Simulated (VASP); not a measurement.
Computed with PBEsol GGA, VASP's PBE PAW potentials (set 64) (plane waves; VASP).

Gaps are without spin-orbit coupling.

* **volume per atom**: 31.04 Å^3/atom
* **band gap (over mesh and band path)**: 0.41 eV
* **smallest direct gap (over mesh and band path)**: 0.41 eV
* **Hill bulk modulus**: 46.8 GPa
* **Hill shear modulus**: 14.3 GPa

Problem. Which relaxed crystal gives these values?
(A) ZrO2, Fm-3m (225)
(B) Cd2TeSe, P-4m2 (115)
(C) Cs2O2, Immm (71)
(D) CaS, Fm-3m (225)

Solution. B, Cd2TeSe, P-4m2 (115)
